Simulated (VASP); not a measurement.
These are PBEsol GGA, VASP's PBE PAW potentials (set 64) (plane waves; VASP) values and carry that method's errors.

A VASP calculation is set up with these files.

**INCAR**
```
ALGO = Normal
CSHIFT = 0.1
EDIFF = 1E-7
ENCUT = 400
GGA = PS
ISMEAR = 0
LASPH = T
LCHARG = F
LMAXMIX = 4
LOPTICS = T
LREAL = F
LWAVE = F
NBANDS = 42
NEDOS = 1001
NELM = 100
PREC = Accurate
SIGMA = 0.01
SYSTEM = TlBr
```

File POSCAR:
```
TlBr
1
    3.9104678260    -0.0000000000    -0.0000000000
   -0.0000000000     3.9104678260    -0.0000000000
    0.0000000000    -0.0000000000     3.9104678260
Tl Br
1 1
Direct
  0.0000000000   0.0000000000   0.0000000000
  0.5000000000   0.5000000000   0.5000000000
```

**KPOINTS**
```
Automatic mesh
0
gamma
  12 12 12
```

POTCAR, in this order: Tl_d Br (PBE.64 set). Program: vasp_std.

What VASP printed:

OSZICAR:
```
       N       E                     dE             d eps       ncg     rms          rms(c)
DAV:   1     0.121029759176E+03    0.12103E+03   -0.66560E+03  7152   0.334E+02
DAV:   2    -0.102365667179E+01   -0.12205E+03   -0.11424E+03  8478   0.129E+02
DAV:   3    -0.621245127130E+01   -0.51888E+01   -0.51452E+01  8730   0.235E+01
DAV:   4    -0.623826014393E+01   -0.25809E-01   -0.25803E-01  8222   0.176E+00
DAV:   5    -0.623854978796E+01   -0.28964E-03   -0.28963E-03  8578   0.178E-01    0.324E+00
DAV:   6    -0.605148764515E+01    0.18706E+00   -0.15318E-01  8246   0.118E+00    0.190E+00
DAV:   7    -0.603208622190E+01    0.19401E-01   -0.44792E-02  8522   0.540E-01    0.892E-01
DAV:   8    -0.603119838405E+01    0.88784E-03   -0.50707E-03  8250   0.227E-01    0.969E-02
DAV:   9    -0.603114934511E+01    0.49039E-04   -0.28789E-04  8370   0.506E-02    0.407E-02
DAV:  10    -0.603117528448E+01   -0.25939E-04   -0.39043E-05  8266   0.161E-02    0.695E-03
DAV:  11    -0.603117619549E+01   -0.91101E-06   -0.43142E-06  8684   0.675E-03    0.284E-03
DAV:  12    -0.603117612476E+01    0.70732E-07   -0.40220E-07  8336   0.156E-03
   1 F= -.60311761E+01 E0= -.60311761E+01  d E =-.357207E-24
 imaginary and real dielectric function
```

### OUTCAR
```
------------------------ aborting loop because EDIFF is reached ----------------------------------------
  FORCE on cell =-STRESS in cart. coord.  units (eV):
  Direction    XX          YY          ZZ          XY          YZ          ZX
  --------------------------------------------------------------------------------------
  Total        0.0052497      0.0052497      0.0052497      0.0000000      0.0000000      0.0000000
  in kB        0.1406551      0.1406551      0.1406551      0.0000000      0.0000000      0.0000000
  external PRESSURE =       0.1406551 kB  Pullay stress =       0.0000000 kB
  volume of cell :       59.80
      direct lattice vectors                 reciprocal lattice vectors
     3.910467826  0.000000000  0.000000000     0.255723879  0.000000000  0.000000000
     0.000000000  3.910467826  0.000000000     0.000000000  0.255723879  0.000000000
     0.000000000  0.000000000  3.910467826     0.000000000  0.000000000  0.255723879
  FREE ENERGIE OF THE ION-ELECTRON SYSTEM (eV)
  ---------------------------------------------------
  free  energy   TOTEN  =        -6.0311761248 eV

  energy  without entropy=       -6.0311761248  energy(sigma->0) =       -6.03117612

 plasma frequency squared (from intraband transitions) (eV^2)
  --------------------------------------------------------------------------------------
       0.000       0.000      -0.000
       0.000       0.000      -0.000
      -0.000       0.000       0.000

 plasma frequency squared (from interband transitions, int dw w eps(2)(w)) (eV^2)
  --------------------------------------------------------------------------------------
     399.673       0.000       0.000      -0.000       0.000       0.000
       0.000       0.000     399.673       0.000       0.000       0.000
       0.000      -0.000       0.000      -0.000     399.673       0.000
```
(Selected blocks of OUTCAR.)

The compound is TlBr in the CsCl type structure. It was relaxed first, which changed the volume by -6 %.
